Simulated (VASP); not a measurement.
Output of a VASP run:

File OSZICAR:
```
       N       E                     dE             d eps       ncg     rms          rms(c)
DAV:   1     0.131580699747E+03    0.13158E+03   -0.14349E+04  6600   0.543E+02
DAV:   2    -0.102077225085E+03   -0.23366E+03   -0.21699E+03  7262   0.186E+02
DAV:   3    -0.113110945456E+03   -0.11034E+02   -0.10894E+02  7952   0.353E+01
DAV:   4    -0.113157185211E+03   -0.46240E-01   -0.46230E-01  7568   0.213E+00
DAV:   5    -0.113157315701E+03   -0.13049E-03   -0.13049E-03  7652   0.115E-01    0.450E+01
DAV:   6    -0.101666861011E+03    0.11490E+02   -0.26737E+00  7548   0.120E+01    0.344E+01
DAV:   7    -0.976398631107E+02    0.40270E+01   -0.16166E+00  7330   0.469E+00    0.147E+01
DAV:   8    -0.101030994523E+03   -0.33911E+01   -0.68516E-01  6718   0.370E+00    0.278E+00
DAV:   9    -0.980247704238E+02    0.30062E+01   -0.36303E-01  6656   0.268E+00    0.404E-01
DAV:  10    -0.982974811497E+02   -0.27271E+00   -0.11697E-01  6656   0.144E+00    0.308E-01
DAV:  11    -0.982970723328E+02    0.40882E-03   -0.55471E-03  7712   0.290E-01    0.200E-01
DAV:  12    -0.983117870445E+02   -0.14715E-01   -0.41298E-03  6932   0.272E-01    0.131E-01
DAV:  13    -0.983165631434E+02   -0.47761E-02   -0.27809E-03  6876   0.228E-01    0.580E-02
DAV:  14    -0.983170125859E+02   -0.44944E-03   -0.16387E-04  7474   0.506E-02    0.265E-02
DAV:  15    -0.983170265072E+02   -0.13921E-04   -0.75595E-06  7258   0.112E-02    0.817E-03
DAV:  16    -0.983170232934E+02    0.32137E-05   -0.49547E-06  7064   0.105E-02    0.399E-03
DAV:  17    -0.983170423732E+02   -0.19080E-04   -0.16716E-06  6950   0.593E-03    0.290E-03
DAV:  18    -0.983170348719E+02    0.75013E-05   -0.64919E-07  7022   0.353E-03    0.166E-03
DAV:  19    -0.983170388651E+02   -0.39932E-05   -0.14651E-07  7098   0.172E-03    0.101E-03
DAV:  20    -0.983170372180E+02    0.16471E-05   -0.31086E-08  6348   0.786E-04    0.355E-04
DAV:  21    -0.983170379411E+02   -0.72305E-06   -0.33054E-08  6024   0.776E-04    0.210E-04
DAV:  22    -0.983170378762E+02    0.64871E-07   -0.23724E-09  3570   0.190E-04
   1 F= -.98317038E+02 E0= -.98317038E+02  d E =-.143628E-49
 imaginary and real dielectric function
```

File OUTCAR:
```
------------------------ aborting loop because EDIFF is reached ----------------------------------------
  FORCE on cell =-STRESS in cart. coord.  units (eV):
  Direction    XX          YY          ZZ          XY          YZ          ZX
  --------------------------------------------------------------------------------------
  Total       -0.0316570     -0.0316570      0.0802458      0.0000000      0.0000000      0.0000000
  in kB       -0.7251299     -0.7251300      1.8380971      0.0000000      0.0000000      0.0000000
  external PRESSURE =       0.1292791 kB  Pullay stress =       0.0000000 kB
  volume of cell :       69.95
      direct lattice vectors                 reciprocal lattice vectors
     3.710948400  0.000000000  0.000000000     0.269472893  0.155580233  0.000000000
    -1.855474200  3.213775883  0.000000000     0.000000000  0.311160466  0.000000000
     0.000000000  0.000000000  5.864947473     0.000000000  0.000000000  0.170504511
 POSITION                                       TOTAL-FORCE (eV/Angst)
 -----------------------------------------------------------------------------------
      1.85548      1.07126      4.40528         0.000000     -0.000000      0.002973
     -0.00000      2.14252      1.45967         0.000000      0.000000     -0.002973
      0.00000      0.00000      0.00000         0.000000      0.000000      0.000000
      1.85548      1.07126      2.07674        -0.000000     -0.000000      0.002139
     -0.00000      2.14252      3.78821        -0.000000      0.000000     -0.002139
 -----------------------------------------------------------------------------------
    total drift:                                0.000000     -0.000000      0.000000
  FREE ENERGIE OF THE ION-ELECTRON SYSTEM (eV)
  ---------------------------------------------------
  free  energy   TOTEN  =       -98.3170378762 eV

  energy  without entropy=      -98.3170378762  energy(sigma->0) =      -98.31703788

 plasma frequency squared (from intraband transitions) (eV^2)
  --------------------------------------------------------------------------------------
       0.000       0.000       0.000
       0.000       0.000       0.000
       0.000       0.000       0.000

 plasma frequency squared (from interband transitions, int dw w eps(2)(w)) (eV^2)
  --------------------------------------------------------------------------------------
     702.427       0.000       0.000      -0.000      -0.000       0.000
       0.000       0.000     702.427       0.000       0.000      -0.000
      -0.000      -0.000       0.000       0.000     700.939       0.000
```
(Selected blocks of OUTCAR.)

**POSCAR**
```
Gd2O3
1
    3.7109483996     0.0000000000     0.0000000000
   -1.8554741998     3.2137758831     0.0000000000
    0.0000000000     0.0000000000     5.8649474726
Gd O
2 3
Direct
  0.6666670000   0.3333330000   0.7511199641
  0.3333330000   0.6666670000   0.2488800359
  0.0000000000   0.0000000000   0.0000000000
  0.6666670000   0.3333330000   0.3540938775
  0.3333330000   0.6666670000   0.6459061225
```

Q: Write an INCAR and KPOINTS that could have produced this output.

A: Several could match; the one computed here: the input of the run itself, r2SCAN meta-GGA, plane waves, VASP's PBE PAW potentials (set 64).

File KPOINTS:
```
Automatic mesh
0
G
 9 9 5
0 0 0
```

INCAR:
```
! general
SYSTEM   =  Gd2O3
PREC     =  Accurate
ENCUT    =  520   ! plane-wave cut-off (eV)
LREAL    =  .False.   ! projection in real space or not
LASPH    =  .True.   ! aspherical one-centre terms
NBANDS   =  66

! electronic loop
EDIFF    =  1E-7   ! SCF stop (eV)
NELM     =  100
ALGO     =  Normal
LMAXMIX  =  6   ! l cut-off of mixed one-centre charges
LMIXTAU  =  .True.

! smearing
ISMEAR   =  0
SIGMA    =  0.01   ! width (eV)

! functional
METAGGA  =  R2SCAN

! output
LWAVE    =  .False.
LCHARG   =  .False.
NEDOS    =  1001

! other
LOPTICS  =  .True.
LPEAD    =  .True.
CSHIFT   =  0.1
```

POTCAR, in this order: Gd_3 O (PBE.64 set). Program: vasp_std.

The 4f electrons are frozen in the core of the lanthanide potential, so 4f levels, which can set the real gap, and their magnetism are missing.

The structure comes from a computed database's Gd2O3 entry (P-3m1); how it stands against other phases isn't given here. It was relaxed first.
